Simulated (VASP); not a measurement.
Level of theory: PBE GGA, VASP's PBE PAW potentials (set 64) (plane waves; VASP).

VASP input:

File POSCAR:
```
In2Au
4.649920
  0.0000000000   0.7071067889   0.7071067889
  0.7071067889   0.0000000000   0.7071067889
  0.7071067889   0.7071067889   0.0000000000
In Au
2 1
Cartesian
  1.0606601834   1.0606601834   1.0606601834
  0.3535533945   0.3535533945   0.3535533945
  0.0000000000   0.0000000000   0.0000000000
```

### INCAR
```
SYSTEM = In2Au
PREC = Accurate
ENCUT = 400
EDIFF = 1E-6
NELM = 100
ALGO = Normal
LREAL = .FALSE.
LASPH = .TRUE.
ISMEAR = 1
SIGMA = 0.1
GGA = PE
LMAXMIX = 6
LWAVE = .FALSE.
LCHARG = .FALSE.
ISIF = 2
```

### KPOINTS
```
kpoints
0
Gamma
 8 8 8
```

POTCAR, in this order: In_d Au (PBE.64 set). Program: vasp_std.

Output

File OSZICAR:
```
       N       E                     dE             d eps       ncg     rms          rms(c)
DAV:   1     0.309789552377E+03    0.30979E+03   -0.15833E+04  1282   0.184E+03
DAV:   2     0.158700198052E+02   -0.29392E+03   -0.28650E+03  1378   0.448E+02
DAV:   3    -0.895799837547E+01   -0.24828E+02   -0.24453E+02  1484   0.152E+02
DAV:   4    -0.962035225497E+01   -0.66235E+00   -0.66164E+00  1514   0.267E+01
DAV:   5    -0.965326769846E+01   -0.32915E-01   -0.32914E-01  2040   0.497E+00    0.770E+00
DAV:   6    -0.909506513233E+01    0.55820E+00   -0.29184E+00  1372   0.136E+01    0.442E+00
DAV:   7    -0.905878710767E+01    0.36278E-01   -0.15809E-01  1578   0.462E+00    0.253E+00
DAV:   8    -0.904658051559E+01    0.12207E-01   -0.47300E-02  1610   0.273E+00    0.261E-01
DAV:   9    -0.904549357702E+01    0.10869E-02   -0.75715E-03  1748   0.129E+00    0.226E-01
DAV:  10    -0.904567082116E+01   -0.17724E-03   -0.74669E-04  1490   0.300E-01    0.574E-02
DAV:  11    -0.904571800183E+01   -0.47181E-04   -0.44536E-05  1736   0.456E-02    0.176E-02
DAV:  12    -0.904573201788E+01   -0.14016E-04   -0.19406E-05  1202   0.302E-02    0.605E-03
DAV:  13    -0.904573317647E+01   -0.11586E-05   -0.35106E-06  1254   0.160E-02    0.342E-03
DAV:  14    -0.904573317019E+01    0.62801E-08   -0.46758E-07   998   0.564E-03
   1 F= -.90457332E+01 E0= -.90460742E+01  d E =0.102311E-02
```

### OUTCAR
```
------------------------ aborting loop because EDIFF is reached ----------------------------------------
  FORCE on cell =-STRESS in cart. coord.  units (eV):
  Direction    XX          YY          ZZ          XY          YZ          ZX
  --------------------------------------------------------------------------------------
  Total        1.3070282      1.3070282      1.3070282      0.0000000      0.0000000     -0.0000000
  in kB       29.4560220     29.4560220     29.4560220      0.0000000      0.0000000     -0.0000000
  external PRESSURE =      29.4560220 kB  Pullay stress =       0.0000000 kB
  volume of cell :       71.09
      direct lattice vectors                 reciprocal lattice vectors
     0.000000000  3.287990000  3.287990000    -0.152068589  0.152068589  0.152068589
     3.287990000  0.000000000  3.287990000     0.152068589 -0.152068589  0.152068589
     3.287990000  3.287990000  0.000000000     0.152068589  0.152068589 -0.152068589
 POSITION                                       TOTAL-FORCE (eV/Angst)
 -----------------------------------------------------------------------------------
      4.93199      4.93199      4.93199        -0.000000      0.000000      0.000000
      1.64400      1.64400      1.64400         0.000000     -0.000000     -0.000000
      0.00000      0.00000      0.00000        -0.000000     -0.000000     -0.000000
 -----------------------------------------------------------------------------------
    total drift:                                0.000000     -0.000000      0.000000
  FREE ENERGIE OF THE ION-ELECTRON SYSTEM (eV)
  ---------------------------------------------------
  free  energy   TOTEN  =        -9.0457331702 eV

  energy  without entropy=       -9.0467562828  energy(sigma->0) =       -9.04607421
```
(Selected blocks of OUTCAR.)

The structure comes from a computed database's In2Au entry (Fm-3m); how it stands against other phases isn't given here. The cell was not relaxed at this level. The run is one of a series of settings (KPOINTS 8×8×8 Γ-centred mesh against the base run), some of them coarse on purpose. The electron count is odd and the run is not spin-polarised, which forces a metal.
